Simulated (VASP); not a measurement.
These are PBE GGA, VASP's PBE PAW potentials (set 64) (plane waves; VASP 6.6.1) values and carry that method's errors.

VASP input:

### INCAR
```
LWAVE = .FALSE.
NELM = 100   ! most electronic steps
EDIFFG = -0.03
ALGO = Fast   ! Davidson, then RMM-DIIS
ISMEAR = 0
LMAXMIX = 4   ! l cut-off of mixed one-centre charges
LCHARG = .FALSE.
ENCUT = 400   ! plane-wave cut-off (eV)
LASPH = .TRUE.
SIGMA = 0.05   ! width (eV)
ISIF = 2   ! forces and stress, cell fixed
NELMIN = 4
NSW = 60   ! most ionic steps
PREC = Normal
SYSTEM = TiSi63
IBRION = 2   ! conjugate gradients
LREAL = Auto
ISYM = 0
NELECT = 254.0
EDIFF = 1E-5   ! SCF stop (eV)
GGA = PE   ! PBE
```

File POSCAR:
```
TiSi63
1.0
 10.9370747000   0.0000000000   0.0000000000
  0.0000000000  10.9370747000   0.0000000000
  0.0000000000   0.0000000000  10.9370747000
Si Ti
63 1
Cartesian
  5.4685373500   0.0000000000   0.0000000000
  6.8356716875   1.3671343375   1.3671343375
  8.2028060250   2.7342686750   0.0000000000
  9.5699403625   4.1014030125   1.3671343375
  8.2028060250   0.0000000000   2.7342686750
  9.5699403625   1.3671343375   4.1014030125
  0.0000000000   0.0000000000   0.0000000000
  1.3671343375   1.3671343375   1.3671343375
  2.7342686750   2.7342686750   0.0000000000
  4.1014030125   4.1014030125   1.3671343375
  5.4685373500   5.4685373500   0.0000000000
  6.8356716875   6.8356716875   1.3671343375
  8.2028060250   8.2028060250   0.0000000000
  9.5699403625   9.5699403625   1.3671343375
  2.7342686750   0.0000000000   2.7342686750
  4.1014030125   1.3671343375   4.1014030125
  5.4685373500   2.7342686750   2.7342686750
  6.8403636925   4.1484543079   4.1414108318
  8.2028060250   5.4685373500   2.7342686750
  9.5699403625   6.8356716875   4.1014030125
  5.4685373500   0.0000000000   5.4685373500
  6.8356716875   1.3671343375   6.8356716875
  8.2028060250   2.7342686750   5.4685373500
  9.5699403625   4.1014030125   6.8356716875
  8.2028060250   0.0000000000   8.2028060250
  9.5699403625   1.3671343375   9.5699403625
  0.0000000000   5.4685373500   0.0000000000
  1.3671343375   6.8356716875   1.3671343375
  2.7342686750   8.2028060250   0.0000000000
  4.1014030125   9.5699403625   1.3671343375
  0.0000000000   2.7342686750   2.7342686750
  1.3671343375   4.1014030125   4.1014030125
  2.7342686750   5.4685373500   2.7342686750
  4.1120557233   6.8548881277   4.1054606672
  5.4685373500   8.2028060250   2.7342686750
  6.8356716875   9.5699403625   4.1014030125
  0.0000000000   0.0000000000   5.4685373500
  1.3671343375   1.3671343375   6.8356716875
  2.7342686750   2.7342686750   5.4685373500
  4.1136197249   4.1485636786   6.8523507264
  6.8117085568   6.7944389159   6.8531819441
  8.2028060250   8.2028060250   5.4685373500
  9.5699403625   9.5699403625   6.8356716875
  2.7342686750   0.0000000000   8.2028060250
  4.1014030125   1.3671343375   9.5699403625
  5.4685373500   2.7342686750   8.2028060250
  6.8356716875   4.1014030125   9.5699403625
  8.2028060250   5.4685373500   8.2028060250
  9.5699403625   6.8356716875   9.5699403625
  0.0000000000   8.2028060250   2.7342686750
  1.3671343375   9.5699403625   4.1014030125
  0.0000000000   5.4685373500   5.4685373500
  1.3671343375   6.8356716875   6.8356716875
  2.7342686750   8.2028060250   5.4685373500
  4.1014030125   9.5699403625   6.8356716875
  0.0000000000   2.7342686750   8.2028060250
  1.3671343375   4.1014030125   9.5699403625
  2.7342686750   5.4685373500   8.2028060250
  4.1014030125   6.8356716875   9.5699403625
  5.4685373500   8.2028060250   8.2028060250
  6.8356716875   9.5699403625   9.5699403625
  0.0000000000   8.2028060250   8.2028060250
  1.3671343375   9.5699403625   9.5699403625
  5.4631891205   5.4407899915   5.5073749023
```

**KPOINTS**
```
Automatic mesh
0
Gamma
1 1 1
0 0 0
```

POTCAR, in this order: Si Ti (PBE.64 set). Program: vasp_gam.

What VASP printed:

**OSZICAR**
```
       N       E                     dE             d eps       ncg     rms          rms(c)
DAV:   1     0.119337805084E+04    0.11934E+04   -0.93776E+04   320   0.113E+03
DAV:   2    -0.192774129469E+03   -0.13862E+04   -0.13191E+04   416   0.209E+02
DAV:   3    -0.351802002717E+03   -0.15903E+03   -0.14820E+03   392   0.637E+01
DAV:   4    -0.358228028012E+03   -0.64260E+01   -0.63553E+01   376   0.150E+01
DAV:   5    -0.358457930324E+03   -0.22990E+00   -0.22926E+00   400   0.321E+00    0.298E+01
RMM:   6    -0.355753242481E+03    0.27047E+01   -0.29288E+01   335   0.818E+00    0.195E+01
RMM:   7    -0.356755484106E+03   -0.10022E+01   -0.83683E+00   329   0.401E+00    0.163E+01
RMM:   8    -0.352959289918E+03    0.37962E+01   -0.33582E+00   321   0.347E+00    0.699E+00
RMM:   9    -0.352144781673E+03    0.81451E+00   -0.21465E+00   326   0.198E+00    0.339E+00
RMM:  10    -0.352109491790E+03    0.35290E-01   -0.28548E-01   354   0.786E-01    0.307E+00
RMM:  11    -0.352126055778E+03   -0.16564E-01   -0.27213E-02   361   0.309E-01    0.310E+00
RMM:  12    -0.352122022627E+03    0.40332E-02   -0.54978E-03   332   0.132E-01    0.295E+00
RMM:  13    -0.352038517633E+03    0.83505E-01   -0.47444E-01   517   0.103E+00    0.197E+00
RMM:  14    -0.352030978699E+03    0.75389E-02   -0.11000E-02   328   0.137E-01    0.171E+00
RMM:  15    -0.352017566857E+03    0.13412E-01   -0.16080E-02   369   0.158E-01    0.911E-01
RMM:  16    -0.352013295462E+03    0.42714E-02   -0.57580E-02   423   0.286E-01    0.444E-01
RMM:  17    -0.352012263454E+03    0.10320E-02   -0.35646E-03   326   0.899E-02    0.251E-01
RMM:  18    -0.352011947989E+03    0.31547E-03   -0.12893E-03   327   0.635E-02    0.102E-01
RMM:  19    -0.352012002381E+03   -0.54393E-04   -0.21033E-04   317   0.262E-02    0.104E-01
RMM:  20    -0.352012039070E+03   -0.36688E-04   -0.70936E-05   247   0.149E-02    0.993E-02
RMM:  21    -0.352011965741E+03    0.73328E-04   -0.18574E-04   334   0.184E-02    0.733E-03
RMM:  22    -0.352011967257E+03   -0.15155E-05   -0.48879E-05   266   0.922E-03
   1 F= -.35201197E+03 E0= -.35197361E+03  d E =-.352012E+03
       N       E                     dE             d eps       ncg     rms          rms(c)
DAV:   1    -0.352801276739E+03   -0.78931E+00   -0.15000E+01   344   0.590E+00    0.305E+00
RMM:   2    -0.353252761158E+03   -0.45148E+00   -0.47348E+00   320   0.403E+00    0.835E+00
RMM:   3    -0.352676863317E+03    0.57590E+00   -0.87349E-01   320   0.179E+00    0.181E+00
RMM:   4    -0.352680554621E+03   -0.36913E-02   -0.49335E-02   327   0.490E-01    0.133E+00
RMM:   5    -0.352678185913E+03    0.23687E-02   -0.26308E-02   327   0.331E-01    0.201E-01
RMM:   6    -0.352678553259E+03   -0.36735E-03   -0.47769E-03   349   0.136E-01    0.114E-01
RMM:   7    -0.352678352658E+03    0.20060E-03   -0.13903E-03   328   0.620E-02    0.457E-02
RMM:   8    -0.352678365266E+03   -0.12608E-04   -0.35307E-04   356   0.336E-02    0.255E-02
RMM:   9    -0.352678366792E+03   -0.15259E-05   -0.44850E-05   232   0.148E-02
   2 F= -.35267837E+03 E0= -.35264007E+03  d E =-.666400E+00
       N       E                     dE             d eps       ncg     rms          rms(c)
DAV:   1    -0.352733246172E+03   -0.54881E-01   -0.21205E+00   336   0.222E+00    0.101E+00
RMM:   2    -0.352797441365E+03   -0.64195E-01   -0.47385E-01   320   0.126E+00    0.224E+00
RMM:   3    -0.352724433676E+03    0.73008E-01   -0.77235E-02   320   0.577E-01    0.608E-01
RMM:   4    -0.352723538530E+03    0.89515E-03   -0.78080E-03   322   0.186E-01    0.204E-01
RMM:   5    -0.352723451300E+03    0.87230E-04   -0.21650E-03   335   0.814E-02    0.671E-02
RMM:   6    -0.352723502396E+03   -0.51096E-04   -0.55299E-04   335   0.360E-02    0.139E-02
RMM:   7    -0.352723507097E+03   -0.47007E-05   -0.63315E-05   238   0.157E-02
   3 F= -.35272351E+03 E0= -.35268525E+03  d E =-.711540E+00
       N       E                     dE             d eps       ncg     rms          rms(c)
DAV:   1    -0.352787597996E+03   -0.64096E-01   -0.18473E+00   328   0.227E+00    0.730E-01
RMM:   2    -0.352805934262E+03   -0.18336E-01   -0.14593E-01   320   0.819E-01    0.106E+00
RMM:   3    -0.352791607292E+03    0.14327E-01   -0.27782E-02   320   0.393E-01    0.326E-01
RMM:   4    -0.352791645042E+03   -0.37750E-04   -0.55829E-03   321   0.164E-01    0.180E-01
RMM:   5    -0.352791699841E+03   -0.54798E-04   -0.14976E-03   337   0.844E-02    0.357E-02
RMM:   6    -0.352791727640E+03   -0.27799E-04   -0.30166E-04   341   0.403E-02    0.195E-02
RMM:   7    -0.352791730621E+03   -0.29813E-05   -0.71922E-05   243   0.169E-02
   4 F= -.35279173E+03 E0= -.35275348E+03  d E =-.682235E-01
       N       E                     dE             d eps       ncg     rms          rms(c)
DAV:   1    -0.352796614309E+03   -0.48867E-02   -0.28091E-01   336   0.879E-01    0.275E-01
RMM:   2    -0.352799132110E+03   -0.25178E-02   -0.19655E-02   320   0.306E-01    0.382E-01
RMM:   3    -0.352797335292E+03    0.17968E-02   -0.38831E-03   320   0.149E-01    0.119E-01
RMM:   4    -0.352797342745E+03   -0.74522E-05   -0.83434E-04   321   0.636E-02    0.660E-02
RMM:   5    -0.352797354941E+03   -0.12196E-04   -0.22930E-04   325   0.327E-02    0.133E-02
RMM:   6    -0.352797358599E+03   -0.36580E-05   -0.42326E-05   241   0.157E-02
   5 F= -.35279736E+03 E0= -.35275911E+03  d E =-.738515E-01
       N       E                     dE             d eps       ncg     rms          rms(c)
DAV:   1    -0.352805602699E+03   -0.82478E-02   -0.21266E-01   328   0.861E-01    0.251E-01
RMM:   2    -0.352806658559E+03   -0.10559E-02   -0.11741E-02   320   0.251E-01    0.109E-01
RMM:   3    -0.352806959217E+03   -0.30066E-03   -0.23917E-03   320   0.124E-01    0.110E-01
RMM:   4    -0.352806778429E+03    0.18079E-03   -0.63920E-04   334   0.661E-02    0.446E-02
RMM:   5    -0.352806781353E+03   -0.29235E-05   -0.17319E-04   320   0.305E-02    0.167E-02
RMM:   6    -0.352806785699E+03   -0.43460E-05   -0.43678E-05   243   0.148E-02
   6 F= -.35280679E+03 E0= -.35276861E+03  d E =-.942710E-02
       N       E                     dE             d eps       ncg     rms          rms(c)
DAV:   1    -0.352807861433E+03   -0.10801E-02   -0.75134E-02   360   0.512E-01    0.150E-01
RMM:   2    -0.352808241588E+03   -0.38016E-03   -0.41832E-03   320   0.149E-01    0.642E-02
RMM:   3    -0.352808346417E+03   -0.10483E-03   -0.83571E-04   320   0.735E-02    0.628E-02
RMM:   4    -0.352808290850E+03    0.55567E-04   -0.22600E-04   328   0.390E-02    0.269E-02
RMM:   5    -0.352808292001E+03   -0.11513E-05   -0.63461E-05   263   0.181E-02
   7 F= -.35280829E+03 E0= -.35277016E+03  d E =-.109334E-01
       N       E                     dE             d eps       ncg     rms          rms(c)
DAV:   1    -0.352809948652E+03   -0.16578E-02   -0.61114E-02   344   0.459E-01    0.134E-01
RMM:   2    -0.352810187159E+03   -0.23851E-03   -0.30932E-03   320   0.127E-01    0.606E-02
RMM:   3    -0.352810274544E+03   -0.87385E-04   -0.68535E-04   321   0.643E-02    0.603E-02
RMM:   4    -0.352810223330E+03    0.51214E-04   -0.22474E-04   330   0.349E-02    0.249E-02
RMM:   5    -0.352810222871E+03    0.45955E-06   -0.51238E-05   239   0.162E-02
   8 F= -.35281022E+03 E0= -.35277228E+03  d E =-.193087E-02
```

### OUTCAR
```
------------------------ aborting loop because EDIFF is reached ----------------------------------------
  FORCE on cell =-STRESS in cart. coord.  units (eV):
  Direction    XX          YY          ZZ          XY          YZ          ZX
  --------------------------------------------------------------------------------------
  Total       -9.4084188     -9.4057599     -9.4208122     -1.0413584     -0.5216190     -0.4232062
  in kB      -11.5218890    -11.5186329    -11.5370664     -1.2752851     -0.6387934     -0.5182735
  external PRESSURE =     -11.5258628 kB  Pullay stress =       0.0000000 kB
  volume of cell :     1308.29
      direct lattice vectors                 reciprocal lattice vectors
    10.937074700  0.000000000  0.000000000     0.091432127  0.000000000  0.000000000
     0.000000000 10.937074700  0.000000000     0.000000000  0.091432127  0.000000000
     0.000000000  0.000000000 10.937074700     0.000000000  0.000000000  0.091432127
 POSITION                                       TOTAL-FORCE (eV/Angst)
 -----------------------------------------------------------------------------------
      5.46811      0.00141      0.00020        -0.001449      0.002051     -0.004726
      6.83270      1.35878      1.36229         0.019190     -0.007260     -0.000331
      8.20162      2.73332      0.00377         0.005937     -0.004313     -0.007779
      9.58121      4.10361      1.36034        -0.000652     -0.008857      0.009873
      8.20115      0.00183      2.73547         0.009425     -0.008938     -0.007113
      9.58138      1.35875      4.10436         0.001656      0.000168      0.001492
     10.93618     10.93602     10.93476        -0.001596      0.000476     -0.004690
      1.36854      1.36826      1.36947        -0.006715     -0.006999     -0.003408
      2.73647      2.73553     10.93664        -0.015467     -0.007433      0.000814
      4.10382      4.10277      1.36719        -0.003832     -0.001482      0.004747
      5.46703      5.46670     10.93629        -0.005497     -0.002347     -0.006366
      6.83588      6.83579      1.36286         0.005925      0.006019      0.009998
      8.20136      8.20165     10.93413         0.003724      0.005568      0.006499
      9.56976      9.56999      1.37007         0.009606      0.009439     -0.000740
      2.73634      0.00044      2.73591        -0.012799      0.007457     -0.011487
      4.10415      1.36725      4.10433        -0.007410      0.004248      0.001035
      5.46224      2.72142      2.72029         0.003007     -0.009027     -0.009541
      6.92775      4.02201      4.01968        -0.007155     -0.014864     -0.011603
      8.22300      5.48194      2.71417        -0.009574     -0.012649      0.000262
      9.57504      6.83796      4.10484         0.001970      0.008785     -0.000372
      5.46718     10.93661      5.46563        -0.002881     -0.001104     -0.006206
      6.83502      1.36315      6.83594         0.004706      0.008176      0.007750
      8.22137      2.71598      5.47947        -0.001996      0.004040     -0.010727
      9.57763      4.10151      6.83791        -0.001968     -0.001847      0.010211
      8.20077     10.93480      8.20017        -0.000790      0.012312      0.003663
      9.56943      1.36881      9.57022         0.008330     -0.004526      0.014065
     10.93538      5.46844      0.00179        -0.004658     -0.003104     -0.004057
      1.35739      6.83349      1.36053        -0.002537      0.018314      0.006898
      2.73377      8.20289      0.00414        -0.004641      0.005237     -0.009995
      4.10396      9.58351      1.35959        -0.007435      0.000750      0.009564
     10.93633      2.73571      2.73515         0.005086     -0.010486     -0.011412
      1.36566      4.10313      4.10341         0.005313     -0.005873      0.004069
      2.71750      5.45979      2.71650         0.001957      0.011692      0.002173
      4.01650      6.92757      4.01421        -0.014669      0.010639     -0.011296
      5.48106      8.22347      2.71284        -0.018613     -0.011727      0.006336
      6.83753      9.57409      4.10522         0.006360      0.000658     -0.000423
     10.93468     10.93543      5.46740        -0.004953     -0.001193     -0.000470
      1.35753      1.35676      6.83399        -0.003657     -0.006687      0.013198
      2.71698      2.71798      5.46043        -0.010098     -0.008002      0.006294
      4.00433      4.01272      6.93898         0.014189      0.000695     -0.023044
      6.92221      6.91840      6.93096         0.008129      0.014194     -0.005491
      8.21659      8.21608      5.46145         0.004547      0.008533     -0.000395
      9.57770      9.57936      6.83437         0.006657      0.004166      0.020950
      2.73514      0.00256      8.20069        -0.005219     -0.009632      0.004323
      4.10365      1.35801      9.58292        -0.003516      0.003882      0.002931
      5.47969      2.71514      8.22187        -0.011166      0.000161      0.000066
      6.83741      4.10046      9.57920         0.005509     -0.002204     -0.000766
      8.22372      5.45442      8.22448        -0.005150      0.010998     -0.008642
      9.58196      6.83512      9.58292         0.000032      0.012714      0.003570
      0.00210      8.20216      2.73536        -0.008752      0.009349     -0.006882
      1.35855      9.58275      4.10475         0.000765     -0.000981     -0.003918
     10.93624      5.46727      5.46539         0.000005     -0.003598     -0.006832
      1.36019      6.83720      6.83571         0.004639      0.003942      0.012292
      2.71492      8.22222      5.47904         0.007674     -0.009439     -0.011421
      4.10294      9.57595      6.83750        -0.001209     -0.000878      0.009873
      0.00322      2.73407      8.20104        -0.008293     -0.001947      0.008031
      1.35599      4.10335      9.58587         0.003398     -0.003773      0.005868
      2.70861      5.48494      8.22745         0.005752     -0.021780     -0.014639
      4.10174      6.83876      9.58015        -0.004316      0.004787     -0.000481
      5.45693      8.22142      8.22245         0.006660     -0.000501     -0.002440
      6.83473      9.58200      9.58268         0.010770      0.002764      0.005573
     10.93338      8.20255      8.20017         0.007763      0.002446      0.004558
      1.36921      9.56976      9.57013        -0.004799      0.006273      0.012796
      5.45822      5.46560      5.47638         0.024780     -0.007481     -0.002079
 -----------------------------------------------------------------------------------
    total drift:                                0.012898     -0.005229      0.010730
  FREE ENERGIE OF THE ION-ELECTRON SYSTEM (eV)
  ---------------------------------------------------
  free  energy   TOTEN  =      -352.8102228708 eV

  energy  without entropy=     -352.7343429094  energy(sigma->0) =     -352.77228289

 reached required accuracy - stopping structural energy minimisation
```
(Selected blocks of OUTCAR.)

File CONTCAR:
```
TiSi63
   1.00000000000000
    10.9370747000000001    0.0000000000000000    0.0000000000000000
     0.0000000000000000   10.9370747000000001    0.0000000000000000
     0.0000000000000000    0.0000000000000000   10.9370747000000001
  Si              Ti
    63     1
Direct
     0.4999607332980635    0.0001289101798814    0.0000181291608039
     0.6247285421955526    0.1242361789357991    0.1245569843060812
     0.7498913066116308    0.2499134058257587    0.0003443257303074
     0.8760304284986836    0.3752014309076251    0.1243789852008873
     0.7498487973860311    0.0001677499485589    0.2501096740165876
     0.8760461352177736    0.1242337669863553    0.3752707712882561
     0.9999181759841111    0.9999036223362396    0.9997883121599896
     0.1251281429556330    0.1251031771393958    0.1252134695545469
     0.2502015527020862    0.2501154712770712    0.9999606539432563
     0.3752206577801100    0.3751253135055603    0.1250049814860084
     0.4998625311338963    0.4998322018089646    0.9999278134618496
     0.6250189743821756    0.6250111982669881    0.1246095048582742
     0.7498679193987325    0.7498944256865152    0.9997306604798862
     0.8749837401085482    0.8750047776373475    0.1252679676534967
     0.2501897471111022    0.0000405853929341    0.2501500480516842
     0.3752513365578211    0.1250106754906735    0.3752672547376023
     0.4994242816461484    0.2488248939380242    0.2487219020685366
     0.6334191186163362    0.3677411617840445    0.3675280805009762
     0.7518460114106713    0.5012253798115713    0.2481620726687460
     0.8754658241004027    0.6252090300109779    0.3753137971877427
     0.4998762468717853    0.9999579086235391    0.4997338172673175
     0.6249408291774571    0.1246353935052430    0.6250245993859812
     0.7516977799913358    0.2483280276223772    0.5009993920190446
     0.8757029890092589    0.3750096627706328    0.6252048123158210
     0.7498134844078649    0.9997920925069681    0.7497589920294692
     0.8749530691949984    0.1251530499449107    0.8750255029905680
     0.9998454774407772    0.4999914944523567    0.0001635530748294
     0.1241090448498893    0.6248001213470173    0.1243963755829554
     0.2499543432050582    0.7500078796766377    0.0003785944180810
     0.3752339556833610    0.8762409171112228    0.1243099244472316
     0.9999317780666781    0.2501314297703006    0.2500805779967132
     0.1248656222972688    0.3751575731133920    0.3751832365767630
     0.2484670752116967    0.4991998703817685    0.2483754553044319
     0.3672367659877214    0.6334020068773962    0.3670276160131532
     0.5011450767770280    0.7518894766772696    0.2480410261749835
     0.6251696851185881    0.8753798242034002    0.3753488460142576
     0.9997811387116008    0.9998495642150802    0.4998963615625013
     0.1241219499702320    0.1240513265416182    0.6248460049419838
     0.2484189338915086    0.2485107190874078    0.4992588280932719
     0.3661241481652591    0.3668914173111251    0.6344453187480651
     0.6329122648333236    0.6325636213858256    0.6337122819800691
     0.7512602529336103    0.7512139381070250    0.4993519288939778
     0.8757094645904555    0.8758612993666400    0.6248807866320004
     0.2500798010868354    0.0002336291100418    0.7498064992533405
     0.3752050934450522    0.1241656197910625    0.8761868838512864
     0.5010200425283871    0.2482512224203675    0.7517427334590288
     0.6251585502573055    0.3749134094413126    0.8758469728637737
     0.7519124498243123    0.4987091342329051    0.7519819423238722
     0.8760993344217074    0.6249493682590647    0.8761863375013902
     0.0001922521768215    0.7499411086481307    0.2500994821082857
     0.1242151815908580    0.8761710495602674    0.3753058895888864
     0.9999234059816664    0.4998844191829001    0.4997117959577221
     0.1243651589946570    0.6251398613724097    0.6250035870581188
     0.2482308230782195    0.7517749719683725    0.5009605967500188
     0.3751404111766946    0.8755494426008360    0.6251674855700253
     0.0002943868506902    0.2499822041571446    0.7498389652667340
     0.1239811513639928    0.3751776959263275    0.8764560869669866
     0.2476541277551096    0.5014999301251026    0.7522533682782919
     0.3750306032958266    0.6252823133454912    0.8759332532448341
     0.4989387087142830    0.7517018659823537    0.7517957981074612
     0.6249136981748562    0.8761026926652787    0.8761652119042779
     0.9996624490891844    0.7499770032970475    0.7497593458484653
     0.1251902109316187    0.8749837288018540    0.8750173479299860
     0.4990568257796451    0.4997313576422879    0.5007171951882301
```

The cell is charged, with a uniform compensating background. The supercell is sampled at Γ alone, which is coarse: total energies, pressure and levels can be off, energies of defects by several tenths of an eV.

The cell is a supercell with a defect, built from Si (diamond): Ti_Si, charge +2. The run is not spin-polarised, so no state with unpaired spins was tried.
